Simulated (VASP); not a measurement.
Computed with PBE GGA, VASP's PBE PAW potentials (set 64) (plane waves; VASP).

The input files of a VASP run:

POSCAR:
```
HfN(100) slab
1
    3.2062957371     0.0000000000     0.0000000000
    0.0000000000     3.2062957371     0.0000000000
    0.0000000000     0.0000000000    33.1852882333
Hf N
8 8
Direct
  0.0000000000   0.5000000000   0.2643412937
  0.5000000000   0.0000000000   0.3293215455
  0.0000000000   0.5000000000   0.3967820914
  0.5000000000   0.0000000000   0.4667751274
  0.0000000000   0.5000000000   0.5332248726
  0.5000000000   0.0000000000   0.6032179086
  0.0000000000   0.5000000000   0.6706784545
  0.5000000000   0.0000000000   0.7356587063
  0.0000000000   0.5000000000   0.3288968726
  0.5000000000   0.0000000000   0.2582539159
  0.0000000000   0.5000000000   0.4646341208
  0.5000000000   0.0000000000   0.3983125418
  0.0000000000   0.5000000000   0.6016874582
  0.5000000000   0.0000000000   0.5353658792
  0.0000000000   0.5000000000   0.7417460841
  0.5000000000   0.0000000000   0.6711031274
```

### KPOINTS
```
Automatic
0
gamma
 9 9 1
0 0 0
```

**INCAR**
```
SYSTEM = HfN(100) slab
PREC = Normal
ENCUT = 450
EDIFF = 1E-6
NELM = 100
ALGO = Normal
LREAL = .FALSE.
LASPH = .TRUE.
ISMEAR = 1
SIGMA = 0.1
GGA = PE
LMAXMIX = 6
LWAVE = .FALSE.
LCHARG = .FALSE.
NELMIN = 4
LDIPOL = .TRUE.
IDIPOL = 3
DIPOL = 0.5 0.5 0.5
LVHAR = .TRUE.
LORBIT = 11
```

POTCAR, in this order: Hf_pv N (PBE.64 set). Program: vasp_std. Read from the step before: WAVECAR.

Output

**OUTCAR**
```
 ion  position               nearest neighbor table
   1  0.000  0.500  0.264-   9 2.14  10 2.28  10 2.28  10 2.28  10 2.28   2 3.13   2 3.13   2 3.13
                             2 3.13
   2  0.500  0.000  0.329-   9 2.27   9 2.27   9 2.27   9 2.27  12 2.29  10 2.36   1 3.13   1 3.13
                             1 3.13   1 3.13   3 3.19   3 3.19   3 3.19   3 3.19
   3  0.000  0.500  0.397-  11 2.25   9 2.25  12 2.27  12 2.27  12 2.27  12 2.27   2 3.19   2 3.19
                             2 3.19   2 3.19   4 3.25   4 3.25   4 3.25   4 3.25
   4  0.500  0.000  0.467-  11 2.27  11 2.27  11 2.27  11 2.27  12 2.27  14 2.28   5 3.16   5 3.16
                             5 3.16   5 3.16   3 3.25   3 3.25   3 3.25   3 3.25
   5  0.000  0.500  0.533-  14 2.27  14 2.27  14 2.27  14 2.27  13 2.27  11 2.28   4 3.16   4 3.16
                             4 3.16   4 3.16   6 3.25   6 3.25   6 3.25   6 3.25
   6  0.500  0.000  0.603-  14 2.25  16 2.25  13 2.27  13 2.27  13 2.27  13 2.27   7 3.19   7 3.19
                             7 3.19   7 3.19   5 3.25   5 3.25   5 3.25   5 3.25
   7  0.000  0.500  0.671-  16 2.27  16 2.27  16 2.27  16 2.27  13 2.29  15 2.36   8 3.13   8 3.13
                             8 3.13   8 3.13   6 3.19   6 3.19   6 3.19   6 3.19
   8  0.500  0.000  0.736-  16 2.14  15 2.28  15 2.28  15 2.28  15 2.28   7 3.13   7 3.13   7 3.13
                             7 3.13
   9  0.000  0.500  0.329-   1 2.14   3 2.25   2 2.27   2 2.27   2 2.27   2 2.27
  10  0.500  0.000  0.258-   1 2.28   1 2.28   1 2.28   1 2.28   2 2.36
  11  0.000  0.500  0.465-   3 2.25   4 2.27   4 2.27   4 2.27   4 2.27   5 2.28
  12  0.500  0.000  0.398-   3 2.27   3 2.27   3 2.27   3 2.27   4 2.27   2 2.29
  13  0.000  0.500  0.602-   6 2.27   6 2.27   6 2.27   6 2.27   5 2.27   7 2.29
  14  0.500  0.000  0.535-   6 2.25   5 2.27   5 2.27   5 2.27   5 2.27   4 2.28
  15  0.000  0.500  0.742-   8 2.28   8 2.28   8 2.28   8 2.28   7 2.36
  16  0.500  0.000  0.671-   8 2.14   6 2.25   7 2.27   7 2.27   7 2.27   7 2.27
...
```

**OSZICAR**
```
       N       E                     dE             d eps       ncg     rms          rms(c)
DAV:   1    -0.172262307126E+03   -0.17226E+03   -0.23454E-02  3040   0.626E-01    0.216E-01
DAV:   2    -0.172293667131E+03   -0.31360E-01   -0.37142E-01  3144   0.239E+00    0.734E-01
DAV:   3    -0.172258302806E+03    0.35364E-01   -0.18158E-01  3200   0.166E+00    0.963E-02
DAV:   4    -0.172258486602E+03   -0.18380E-03   -0.19634E-03  2576   0.993E-02    0.324E-02
DAV:   5    -0.172258477852E+03    0.87497E-05   -0.72328E-05  2480   0.332E-02    0.134E-02
DAV:   6    -0.172258472344E+03    0.55074E-05   -0.31694E-05  2400   0.253E-02    0.495E-03
DAV:   7    -0.172258473203E+03   -0.85812E-06   -0.59737E-06  2528   0.974E-03
   1 F= -.17225847E+03 E0= -.17225904E+03  d E =0.171008E-02
```

**OUTCAR**
```
------------------------ aborting loop because EDIFF is reached ----------------------------------------
  FORCE on cell =-STRESS in cart. coord.  units (eV):
  Direction    XX          YY          ZZ          XY          YZ          ZX
  --------------------------------------------------------------------------------------
  Total       -6.4615515     -6.4615515     -1.3351851      0.0000000      0.0000000      0.0000000
  in kB      -30.3455241    -30.3455241     -6.2704589      0.0000000      0.0000000      0.0000000
  external PRESSURE =     -22.3205024 kB  Pullay stress =       0.0000000 kB
  volume of cell :      341.16
      direct lattice vectors                 reciprocal lattice vectors
     3.206295737  0.000000000  0.000000000     0.311886389  0.000000000  0.000000000
     0.000000000  3.206295737  0.000000000     0.000000000  0.311886389  0.000000000
     0.000000000  0.000000000 33.185288233     0.000000000  0.000000000  0.030133835
 POSITION                                       TOTAL-FORCE (eV/Angst)
 -----------------------------------------------------------------------------------
      0.00000      1.60315      8.77224         0.000000     -0.000000      0.009765
      1.60315      0.00000     10.92863         0.000000     -0.000000      0.011735
      0.00000      1.60315     13.16733         0.000000     -0.000000     -0.008211
      1.60315      0.00000     15.49007         0.000000     -0.000000      0.012944
      0.00000      1.60315     17.69522        -0.000000     -0.000000     -0.012944
      1.60315      0.00000     20.01796        -0.000000     -0.000000      0.008211
      0.00000      1.60315     22.25666        -0.000000     -0.000000     -0.011735
      1.60315      0.00000     24.41305         0.000000     -0.000000     -0.009765
      0.00000      1.60315     10.91454         0.000000      0.000000      0.007526
      1.60315      0.00000      8.57023         0.000000      0.000000     -0.004360
      0.00000      1.60315     15.41902        -0.000000     -0.000000      0.017081
      1.60315      0.00000     13.21812         0.000000     -0.000000      0.000869
      0.00000      1.60315     19.96717         0.000000     -0.000000     -0.000869
      1.60315      0.00000     17.76627         0.000000     -0.000000     -0.017081
      0.00000      1.60315     24.61506        -0.000000     -0.000000      0.004360
      1.60315      0.00000     22.27075         0.000000     -0.000000     -0.007526
 -----------------------------------------------------------------------------------
    total drift:                                0.000000      0.000000     -0.000000
  FREE ENERGIE OF THE ION-ELECTRON SYSTEM (eV)
  ---------------------------------------------------
  free  energy   TOTEN  =      -172.2584732026 eV

  energy  without entropy=     -172.2601832803  energy(sigma->0) =     -172.25904323

 total charge

# of ion       s       p       d       tot
------------------------------------------
    1        0.295   6.499   1.687   8.481
    2        0.283   6.545   1.790   8.618
    3        0.290   6.562   1.728   8.580
    4        0.287   6.554   1.749   8.590
    5        0.287   6.554   1.749   8.590
    6        0.290   6.562   1.728   8.580
    7        0.283   6.545   1.790   8.618
    8        0.295   6.499   1.687   8.481
    9        1.242   2.497   0.000   3.739
   10        1.244   2.414   0.000   3.658
   11        1.239   2.490   0.000   3.729
   12        1.238   2.490   0.000   3.728
   13        1.238   2.490   0.000   3.728
   14        1.239   2.490   0.000   3.729
   15        1.244   2.414   0.000   3.658
   16        1.242   2.497   0.000   3.739
--------------------------------------------------
tot         12.234  72.102  13.908  98.243
```
(Selected blocks of OUTCAR.)

At this cut-off the stress carries a Pulay error, which pulls relaxed volumes low.

The cell is a thin slab with vacuum, built from HfN (rock salt): (100) face.
